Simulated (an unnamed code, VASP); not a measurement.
# ZnS: VASP beside the unnamed code, part 2 of 2

One calculation is typed for both programs; each brings its own data sets. How far apart do they land? The cell is taken from a series of runs on this material, whose earlier steps may have relaxed, scaled, displaced or heated it; both programs get it as it stands.

VASP 6.6.1 and the unnamed code.

So far: The starting structure; VASP: relaxation of cell and atoms, LDA.

### 3. The unnamed code: relaxation of cell and atoms, LDA

Level of this step: the unnamed code beside VASP: Kohn-Sham DFT, plane waves, LDA (unnamed code).

The unnamed code runs on its PAW soft_1 files.

The same cell, functional (in two slightly different forms) and mesh now go to the unnamed code, which takes its cutoff from its data sets.

File input.yaml:

```yaml
crystal:
  lattice:
    - [5.2965999464, 0.0, 0.0]
    - [0.0, 5.2965999464, 0.0]
    - [0.0, 0.0, 5.2965999464]
  atoms:
    - { symbol: S, position: [0.25, 0.25, 0.25] }
    - { symbol: S, position: [0.75, 0.75, 0.25] }
    - { symbol: S, position: [0.75, 0.25, 0.75] }
    - { symbol: S, position: [0.25, 0.75, 0.75] }
    - { symbol: Zn, position: [0.0, 0.0, 0.0] }
    - { symbol: Zn, position: [0.5, 0.5, 0.0] }
    - { symbol: Zn, position: [0.5, 0.0, 0.5] }
    - { symbol: Zn, position: [0.0, 0.5, 0.5] }
kpoints:
  mp_grid: { grid: [6, 6, 6] }
hamiltonian:
  xc: lda
  pseudopotentials: { kind: paw, paw: { folder: soft_1 }, xc_functional: pbe }
scf:
  occupations: { method: fixed }
output:
  forces: true
  stress: true
  eigenvalues: true
relax:
  adjacent_minimum: "off"
  f_tol: 0.001
  max_steps: 60
  cell: { stress_tol: 0.01 }
```

Command:

```
$ dft run input.yaml --threads 4 --pin off --max-ram 16384MiB --backend cpu --events-out ev --progress --plain --runs-dir out
```

Numbers of over 12 decimals in the logs are rounded to 6 here.

Output:

```text
Engine: dft, aarch64-unknown-linux-gnu
Pseudopotentials: kind: paw
Pseudopotential: S, paw, valence charge 6, recommended cutoff 420 eV (normal), soft_1/S.paw
Pseudopotential: Zn, paw, valence charge 12, recommended cutoff 420 eV (normal), soft_1/Zn.paw
Functional definition: SPW92
  exchange = slater_x
  correlation = pw_c
Crystal: 8 atoms, lattice volume = 148.591 Å³
Basis set: ecut = 420 eV, 2945 PW (Γ)
Bands: 44, of which v1, the nominal top of the filled ones, is band 36 counted from 1 (35 counted from 0)
Symmetry: 96 space group operations
Space group: F-43m (ITA 216), of the structure as read, at distance tolerance 5.3e-5 Å
k-points: 20 of 216 (time reversal used)
Non-local potential: S, projectors of the file, l = 0: 2, l = 1: 2, l = 2: 1
Non-local potential: Zn, projectors of the file, l = 0: 2, l = 1: 2, l = 2: 3, l = 3: 1
PAW form: soft (Blöchl's): semilocal exchange-correlation on the pseudo side does not see the compensation charge
PAW frozen core: S, regenerated for the run's functional, and the local potential with it (the file was generated under x = pbe(κ = 0.804, μ = 0.219515), c = pbe(β = 0.066725))
PAW frozen core: Zn, regenerated for the run's functional, and the local potential with it (the file was generated under x = pbe(κ = 0.804, μ = 0.219515), c = pbe(β = 0.066725))
PAW one-centre angular grid: S, 110 points (default); XC on 64 Gauss nodes
PAW one-centre angular grid: Zn, 590 points (default); XC on 64 Gauss nodes
Initial density: superposition of atomic densities (chi_scale 0.1, normalization cell, long waves kept (reshape's long-wave potential 0.00 eV rms))
Initial wavefunctions: pseudopotential atomic-orbital guess
Functional: x = slater, c = lda
SCF iter   1: F=—  HF=-16470.187185 eV  |F-HF|=—  |Δ(HF+E_count)|=         —  Δρ=3.81e-2  dr2=1.35e0  ethr=3.10e-3  ⟨swp⟩=5.0  Hψ=3662  notcnv=0  defer=80
preconditioner: auto → Resta (q_TF=auto, 2.418 Å⁻¹)  ε∞=6.3  [insulator: Δε(μ)=2.378 eV  Ē_g=11.243 eV  n_scr=32 (ndim 8)  ℏωp=25.8 eV  f_vac=0.000  ε∞_Penn≈6.3]
SCF iter   2: F=—  HF=-16469.867524 eV  |F-HF|=—  |Δ(HF+E_count)|=   3.20e-1  Δρ=1.59e-2  dr2=2.99e-1  ethr=1.87e-3  ⟨swp⟩=2.2  Hψ=1672  notcnv=0  defer=99
SCF iter   3: F=—  HF=-16469.802605 eV  |F-HF|=—  |Δ(HF+E_count)|=   6.49e-2  Δρ=1.01e-2  dr2=1.02e-1  ethr=4.15e-4  ⟨swp⟩=2.0  Hψ=1516  notcnv=0  defer=101
SCF iter   4: F=—  HF=-16469.770028 eV  |F-HF|=—  |Δ(HF+E_count)|=   3.26e-2  Δρ=3.11e-3  dr2=8.55e-3  ethr=1.41e-4  ⟨swp⟩=2.0  Hψ=1736  notcnv=0  defer=104
SCF iter   5: F=—  HF=-16469.770430 eV  |F-HF|=—  |Δ(HF+E_count)|=   4.02e-4  Δρ=4.57e-4  dr2=3.18e-4  ethr=1.19e-5  ⟨swp⟩=2.0  Hψ=1455  notcnv=0  defer=106
SCF iter   6: F=—  HF=-16469.770539 eV  |F-HF|=—  |Δ(HF+E_count)|=   1.09e-4  Δρ=2.10e-4  dr2=5.31e-5  ethr=4.41e-7  ⟨swp⟩=3.0  Hψ=1552  notcnv=0  defer=101
SCF iter   7: F=—  HF=-16469.770552 eV  |F-HF|=—  |Δ(HF+E_count)|=   1.22e-5  Δρ=3.93e-5  dr2=8.65e-7  ethr=7.37e-8  ⟨swp⟩=2.0  Hψ=1495  notcnv=0  defer=69
SCF iter   8: F=—  HF=-16469.770554 eV  |F-HF|=—  |Δ(HF+E_count)|=   2.00e-6  Δρ=1.31e-5  dr2=1.21e-7  ethr=1.39e-10  ⟨swp⟩=14.8  Hψ=5553  notcnv=0
SCF iter   9: F=-16469.770554 eV  HF=-16469.770554 eV  |F-HF|=6.18e-10  |Δ(HF+E_count)|=   1.18e-8  Δρ=9.16e-7  dr2=1.85e-9  ethr=1.39e-10  ⟨swp⟩=4.8  Hψ=3233  notcnv=0
SCF 1 converged in 9 iterations: F = -16469.770554 eV  dr2 = 1.85e-9
  greatest PAW one-centre occupation: 0.983 electrons in one spin orbital (limit 2), on the Zn atom at site 7 (counted from 0), in its partial waves of l = 2
relax step   1: F+E_penalty+E_count = -16469.77055369 eV  Δ(F+E_penalty+E_count) = +0.000e0 eV  max|allowed force component| = 5.811e-17 eV/Å  Δτ_max = 0.0000 Å  P = -0.000 GPa  Ω = 148.591 Å³  (9 SCF iters, dr2 threshold 1.00e-7 eV, accepted)
Initial density: handed on by an earlier stage of this run
Initial wavefunctions: pseudopotential atomic-orbital guess (no wavefunctions were taken with the density)
iter 1 solved again at ethr=2.28e-7 eV; its pass at ethr=3.10e-3 eV (dr2=1.64e-4 eV) is discarded
SCF iter   1: F=—  HF=-16469.770555 eV  |F-HF|=—  |Δ(HF+E_count)|=         —  Δρ=3.61e-6  dr2=1.16e-8  ethr=2.28e-7  ⟨swp⟩=4.0  Hψ=6322  notcnv=0  defer=110
eigensolver tolerance schedule: the retry pair's looser diagonalisation over-reported the residual by 14103.80 of it (diagonalisation noise at an unbounded share of the residual, at the tolerance the schedule requests for it); recorded, not acted on — ethr = c·dr2/N_el stays at c = 1.0e-1
preconditioner: auto → Resta (q_TF=auto, 2.418 Å⁻¹)  ε∞=6.6  [insulator: Δε(μ)=2.120 eV  Ē_g=10.881 eV  n_scr=32 (ndim 8)  ℏωp=25.8 eV  f_vac=0.012  ε∞_Penn≈6.6]
SCF iter   2: F=—  HF=-16469.770554 eV  |F-HF|=—  |Δ(HF+E_count)|=   1.30e-6  Δρ=4.10e-6  dr2=1.30e-8  ethr=1.61e-11  ⟨swp⟩=4.0  Hψ=2699  notcnv=0  defer=88
SCF iter   3: F=—  HF=-16469.770554 eV  |F-HF|=—  |Δ(HF+E_count)|=   3.99e-9  Δρ=1.83e-6  dr2=3.06e-9  ethr=1.61e-11  ⟨swp⟩=2.0  Hψ=1213  notcnv=0  defer=88
SCF iter   4: F=—  HF=-16469.770554 eV  |F-HF|=—  |Δ(HF+E_count)|=  4.22e-10  Δρ=4.85e-7  dr2=3.39e-10  ethr=4.26e-12  ⟨swp⟩=2.1  Hψ=1268  notcnv=0  defer=88
SCF iter   5: F=—  HF=-16469.770554 eV  |F-HF|=—  |Δ(HF+E_count)|=  1.20e-10  Δρ=6.85e-7  dr2=3.56e-10  ethr=1.00e-12  ⟨swp⟩=2.0  Hψ=1385  notcnv=0  defer=88
SCF iter   6: F=—  HF=-16469.770554 eV  |F-HF|=—  |Δ(HF+E_count)|=  3.64e-11  Δρ=4.75e-7  dr2=1.77e-10  ethr=1.00e-12  ⟨swp⟩=1.0  Hψ=817  notcnv=0  defer=88
SCF iter   7: F=—  HF=-16469.770554 eV  |F-HF|=—  |Δ(HF+E_count)|=  2.91e-11  Δρ=3.22e-7  dr2=8.25e-11  ethr=1.00e-12  ⟨swp⟩=1.0  Hψ=817  notcnv=0  defer=88
SCF iter   8: F=—  HF=-16469.770554 eV  |F-HF|=—  |Δ(HF+E_count)|=  2.18e-11  Δρ=1.70e-7  dr2=2.31e-11  ethr=1.00e-12  ⟨swp⟩=1.0  Hψ=817  notcnv=0  defer=88
SCF iter   9: F=-16469.770554 eV  HF=-16469.770554 eV  |F-HF|=0.00e0  |Δ(HF+E_count)|=  7.28e-12  Δρ=5.85e-8  dr2=2.64e-12  ethr=1.00e-12  ⟨swp⟩=14.8  Hψ=6113  notcnv=0
SCF 2 converged in 9 iterations: F = -16469.770554 eV  dr2 = 2.64e-12
relax step   2: F+E_penalty+E_count = -16469.77055369 eV  Δ(F+E_penalty+E_count) = -5.457e-11 eV  max|allowed force component| = 6.780e-17 eV/Å  Δτ_max = 0.0000 Å  P = -0.000 GPa  Ω = 148.591 Å³  stress off target by 2.65e-4 GPa  SCF on the basis re-selected at this cell (its energy is not comparable with the rows above)  (9 SCF iters)
basis re-selected at this cell: Δ(F+E_penalty+E_count) = -5.457e-11 eV, ΔP = -0.000 GPa vs the last step (what re-selecting the basis moved, of the pressure what is left beyond the Pulay correction that the steps carried, after the strain that the cell walked since its last selection, with what the two solves' SCF thresholds leave and, on support functions, any second-order correction that the steps lacked; it is no  [...]
SCF converged after 9 iterations
Free energy (F): -16469.770554 eV
Harris-Foulkes:  -16469.770554 eV  (|F-HF|=0.00e0)
Internal energy: -16469.770554 eV  (E = F + TS)
E sigma→0 (E₀):  -16469.770554 eV
Fermi energy:    6.299022 eV
--- Per-component energies (eV) ---
  E_band       = 34.046702
  E_kinetic    = 1023.412228
  E_local      = -8932.219459  (includes V_loc(G=0)·N_el)
  E_nonlocal   = 3429.777257
  E_hartree    = 3392.657960
  E_xc         = -667.363300
  E_vxc        = -542.884080  (∫ρ·V_xc dr)
  E_paw        = -9607.698461  (= ΣΔE_a)
  E_vpaw       = -1729.353969  (= ΣTr[D̂ρ^β])
  E_aug_tail   = -0.001032  (compensation charges beyond the density's cutoff)
  E_ewald      = -5115.177111
  E_core_change = 6.841365  (= ΣΔE_core)
  E_smearing   = -0.000000  (= −TS)
  E_closure    = 0.000000  (closes the sum)
  Σ components = -16469.770554   (vs F -16469.770554, Δ=0.00e0)
--- Forces (eV/Å), atoms counted from 1 ---
  atom   1  S      0.00000000    -0.00000000    -0.00000000
  atom   2  S      0.00000000    -0.00000000    -0.00000000
  atom   3  S      0.00000000    -0.00000000    -0.00000000
  atom   4  S      0.00000000    -0.00000000    -0.00000000
  atom   5  Zn    -0.00000000    -0.00000000     0.00000000
  atom   6  Zn    -0.00000000    -0.00000000    -0.00000000
  atom   7  Zn    -0.00000000    -0.00000000     0.00000000
  atom   8  Zn    -0.00000000    -0.00000000     0.00000000
  max |Σ_I F_I| component: 8.33e-17 eV/Å
--- Stress (GPa, compression-positive) ---
       -0.000265      -0.000000       0.000000
        0.000000      -0.000265       0.000000
       -0.000000       0.000000      -0.000265
  P = ⅓ Tr σ = -0.0003 GPa (-0.003 kbar)
--- Band table (eV; the first three rows and the last of 20) ---
  k-point 0: bands = [... 32 lower, 3.8221, 6.2990, 6.2990, 6.2990, 8.4186, 9.3496, 9.3496, 9.3496, ... 4 higher]
  k-point 1: bands = [... 32 lower, 3.9605, 5.6832, 6.0766, 6.0766, 9.0949, 9.4870, 9.7939, 9.7939, ... 4 higher]
  k-point 2: bands = [... 32 lower, 4.3469, 4.6360, 5.5389, 5.5389, 9.8857, 10.1935, 10.6630, 10.8968, ... 4 higher]
  k-point 19: bands = [... 32 lower, 5.3295, 5.3295, 5.3295, 5.3295, 9.4983, 9.4983, 9.4983, 9.4983, ... 4 higher]
--- Relaxed structure (1 steps of the walk, 1 accepted, 1 SCFs on fresh bases) ---
  F+E_penalty+E_count = -16469.77055369 eV   max|allowed force component| = 6.780e-17 eV/Å   (the final SCF, on the basis selected at the relaxed cell)
  cell:  # Å, volume = 148.5907 Å³
    - [5.2965999464, 0.0, 0.0]
    - [0.0, 5.2965999464, 0.0]
    - [0.0, 0.0, 5.2965999464]
  atoms:
    - { symbol: S, position: [0.250000, 0.250000, 0.250000] }
    - { symbol: S, position: [0.750000, 0.750000, 0.250000] }
    - { symbol: S, position: [0.750000, 0.250000, 0.750000] }
    - { symbol: S, position: [0.250000, 0.750000, 0.750000] }
    - { symbol: Zn, position: [0.0, 0.0, 0.0] }
    - { symbol: Zn, position: [0.500000, 0.500000, 0.0] }
    - { symbol: Zn, position: [0.500000, 0.0, 0.500000] }
    - { symbol: Zn, position: [0.0, 0.500000, 0.500000] }
```

Elapsed: 7.5 s, on 4 threads of Arm Neoverse V2, shared host; peak memory 0.54 GiB.

### 4. Side by side

Known differences besides the potentials themselves: the two LDA forms differ slightly; fixed occupations in the unnamed code, narrow Gaussian smearing in VASP; the cutoff is 420 eV in the unnamed code and 500 eV in VASP; VASP's log shows a relativistic correction to its local exchange, the unnamed code's none; the unnamed code adds a Pulay correction to the stress that steers its cell, VASP none. Total energies have different zeros and are not compared.

Compared:

```csv
quantity,unnamed code,VASP,difference
volume (Å³),148.59,149.03,-0.29 %
"edge a after relaxation, in the typed setting (Å)",5.297,5.302,-0.10 %
```

### 5. Results

```
difference in volume (relaxation of cell and atoms, LDA) : -0.29 %
```

**Reading.** The difference in volume is -0.29 % (relaxation of cell and atoms, LDA), within the 1.2 % picked in this series as the mark of a large difference, as far as the stopping tolerances let one tell. 1 further pair of this series is not shown here. How closely two codes agree says nothing of how well the functional describes the real material.

[Lines on the potential files, build, host, timing and source positions are cut from VASP's logs without a mark.]

[Logs are printed without paths, hosts, clocks, repeated set-up lines and the standing remarks that a program may print on its own settings, such as how far it seeks lower states.]

[Hosts, paths, dates, database ids (printed as entryN), source tags and the programs' standing remarks are cut or masked in the printed files.]

[VASP runs that did not converge can be left out without a line of their own.]
